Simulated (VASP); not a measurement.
VASP runs on K (space group Im-3m) share one base input (LDA (Ceperley-Alder, Perdew-Zunger), plane waves, VASP's LDA PAW potentials (set 64)) and change the settings named in each case.

### INCAR
```
SYSTEM = K
PREC = Accurate; ENCUT = 300; LREAL = .FALSE.
LASPH = .TRUE.
EDIFF = 1E-6; NELM = 100; ALGO = Normal
ISMEAR = 0; SIGMA = 0.1
ISIF = 2
LWAVE = .FALSE.; LCHARG = .FALSE.
```

### POSCAR
```
K
1
   -2.7245360000     2.7245360000     2.7245360000
    2.7245360000    -2.7245360000     2.7245360000
    2.7245360000     2.7245360000    -2.7245360000
K
1
Direct
  0.0000000000   0.0000000000   0.0000000000
```

File KPOINTS:
```
Automatic mesh
0
Gamma
 7 7 7
0 0 0
```

POTCAR, in this order: K_sv (LDA.64 set). Program: vasp_std.

```tsv
change	E(σ→0) (eV/atom)	pressure (GPa)	−TS (eV)
base run	-1.1232	-0.79	-0.0046
EDIFF = 1E-09, ENCUT = 420, KPOINTS 10×10×10 Γ-centred mesh	-1.1195	___	___
ENCUT = 180, GGA = PS, SIGMA = 0.2, KPOINTS 6×6×6 Γ-centred mesh, POTCAR K_sv (PBE.64 set)	-1.1123	-3.02	-0.0263
EDIFF = 1E-04, ENCUT = 150, GGA = PS, SIGMA = 0.272, KPOINTS 2×2×2 Γ-centred mesh, POTCAR K_sv (PBE.64 set)	-0.4799	-11.33	-0.1770
ENCUT = 240, KPOINTS 6×6×6 Γ-centred mesh	-1.1022	___	-0.0124
EDIFF = 1E-03, ENCUT = 180, GGA = PS, KPOINTS 3×3×3 Γ-centred mesh, POTCAR K_sv (PBE.64 set)	-1.2143	-2.99	-0.0048
ENCUT = 210, ISMEAR = -1, SIGMA = 0.272, KPOINTS 8×8×8 Γ-centred mesh	-1.1273	-0.95	-0.1978
```

**Question.** Some entries are withheld; supply them.

**Answer.** 
- ENCUT = 240, KPOINTS 6×6×6 Γ-centred mesh, pressure (GPa): -0.73
- EDIFF = 1E-09, ENCUT = 420, KPOINTS 10×10×10 Γ-centred mesh, pressure (GPa): -0.67
- EDIFF = 1E-09, ENCUT = 420, KPOINTS 10×10×10 Γ-centred mesh, −TS (eV): -0.0054

Energies of different potentials or functionals have different zeros.  Pressures carry a Pulay error that grows as the cutoff falls; it dominates those at 150 and 180 eV. Energies, pressures and −TS on meshes of 7×7×7 (the base run's) and coarser aren't converged with k-points. The small pressure change from the base run to the one at 240 eV reflects the mesh as well as the cutoff.

Left out are runs that ran out of time, are held back, or changed the cell or the kind of run, fixed moments of cells without a moment, rows past the twelfth, gaps on odd meshes, pressures of charged cells and columns that move by less than the noise.

The structure comes from a computed database's K entry; how it stands against other phases isn't given here. The cell was not relaxed at this level, its lattice was scaled by up to 2.5 %.
